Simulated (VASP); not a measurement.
Level of theory: r2SCAN meta-GGA, VASP's PBE PAW potentials (set 64) (plane waves; VASP).

A VASP calculation is set up with these files.

### POSCAR
```
Na(211) slab
1
    3.6690083035    -0.0000000000    -0.0000000000
    0.0000000000     5.9914660510    -0.0000000000
    0.0000000000    -0.0000000000    25.2951500928
Na
6
Direct
  0.6666670000   0.7500000000   0.3290590000
  1.0000000000   0.2500000000   0.3974360000
  0.3333330000   0.7500000000   0.4658120000
  0.6666670000   0.2500000000   0.5341880000
  0.0000000000   0.7500000000   0.6025640000
  0.3333330000   0.2500000000   0.6709410000
```

**KPOINTS**
```
Automatic mesh
0
Gamma
8 5 1
0 0 0
```

INCAR:
```
! general
SYSTEM   =  Na(211) slab
PREC     =  Normal
ENCUT    =  400   ! plane-wave cut-off (eV)
LREAL    =  F   ! projection in real space or not
LASPH    =  T   ! aspherical one-centre terms

! electronic loop
EDIFF    =  1E-5
NELM     =  100   ! most electronic steps
NELMIN   =  4
ALGO     =  Normal   ! blocked Davidson
LMIXTAU  =  T

! smearing
ISMEAR   =  1
SIGMA    =  0.1

! functional
METAGGA  =  R2SCAN

! ions
IBRION   =  2   ! conjugate gradients
NSW      =  50   ! most ionic steps
ISIF     =  2   ! forces and stress, cell fixed
EDIFFG   =  -0.03   ! ionic stop

! output
LWAVE    =  T
LCHARG   =  F

! other
LDIPOL   =  T
IDIPOL   =  3
DIPOL    =  0.5 0.5 0.5
```

POTCAR, in this order: Na_pv (PBE.64 set). Program: vasp_std.

Task: What does the run give for the energy per atom (σ→0), band gap (on the k-mesh)?

Result: 
```
Quantity                                                    Result
------------------------  ----------------------------------------
energy per atom (σ→0)                               -3.439 eV/atom
band gap (on the k-mesh)  none (metal, semimetal or under 0.01 eV)
```

### OSZICAR
```
...
DAV:   5    -0.206321813920E+02   -0.15040E-03   -0.12515E-04   638   0.920E-02    0.410E-03
DAV:   6    -0.206324956405E+02   -0.31425E-03   -0.96621E-05   630   0.610E-02    0.187E-03
DAV:   7    -0.206326000331E+02   -0.10439E-03   -0.31594E-05   513   0.358E-02    0.156E-03
DAV:   8    -0.206326539607E+02   -0.53928E-04   -0.23950E-05   511   0.363E-02    0.133E-03
DAV:   9    -0.206326791754E+02   -0.25215E-04   -0.11409E-05   510   0.267E-02    0.101E-03
DAV:  10    -0.206326965608E+02   -0.17385E-04   -0.45851E-06   513   0.189E-02    0.822E-04
DAV:  11    -0.206327042641E+02   -0.77033E-05   -0.38351E-06   509   0.177E-02
  29 F= -.20632704E+02 E0= -.20632724E+02  d E =-.741912E-03
```

The cell is a thin slab with vacuum, built from Na (bcc): (211) face.
